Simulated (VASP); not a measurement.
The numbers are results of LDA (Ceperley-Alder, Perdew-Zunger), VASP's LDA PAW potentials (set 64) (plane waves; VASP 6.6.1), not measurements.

VASP ran on this input.

### POSCAR
```
BN
1
    2.4899011515    -0.0000000000    -0.0000000000
   -1.2449505758     2.1563178560     0.0000000000
    0.0000000000    -0.0000000000     7.0292654158
B N
2 2
Direct
  0.6666670000   0.3333330000   0.7500000000
  0.3333330000   0.6666670000   0.2500000000
  0.0000000000   0.0000000000   0.7500000000
  0.0000000000   0.0000000000   0.2500000000
```

### INCAR
```
! general
SYSTEM=BN
PREC  =Accurate
ENCUT =520
LREAL =.FALSE.   ! projection in real space or not
LASPH =.TRUE.

! electronic loop
EDIFF =1E-6
NELM  =100   ! most electronic steps
ALGO  =Normal   ! blocked Davidson

! smearing
ISMEAR=0   ! Gaussian
SIGMA =0.05   ! width (eV)

! ions
IBRION=2   ! conjugate gradients
NSW   =60   ! most ionic steps
ISIF  =3
EDIFFG=-0.02   ! ionic stop

! output
LWAVE =.FALSE.
LCHARG=.FALSE.
```

### KPOINTS
```
Automatic mesh
0
Gamma
9 9 3
0 0 0
```

POTCAR, in this order: B N (LDA.64 set). Program: vasp_std.

Predict the energy per atom (σ→0).

```json
{
 "energy per atom (σ→0)": "-9.634 eV/atom"
}
```

### OSZICAR
```
...
DAV:   7    -0.386695562483E+02    0.39507E+00   -0.47645E-01   736   0.561E+00    0.298E+00
DAV:   8    -0.385388049917E+02    0.13075E+00   -0.38074E-01   696   0.464E+00    0.415E-01
DAV:   9    -0.385350467726E+02    0.37582E-02   -0.14178E-02   672   0.103E+00    0.180E-01
DAV:  10    -0.385350988182E+02   -0.52046E-04   -0.57558E-04   748   0.227E-01    0.335E-02
DAV:  11    -0.385351268310E+02   -0.28013E-04   -0.42128E-05   696   0.593E-02    0.185E-02
DAV:  12    -0.385351246826E+02    0.21484E-05   -0.14232E-05   712   0.301E-02    0.157E-03
DAV:  13    -0.385351246683E+02    0.14290E-07   -0.65202E-07   424   0.661E-03
   1 F= -.38535125E+02 E0= -.38535125E+02  d E =-.385351E+02
```

The structure comes from a computed database's BN entry (P6_3/mmc); how it stands against other phases isn't given here. It was relaxed first, which changed the volume by -6 %. The start is the result of an earlier pass.
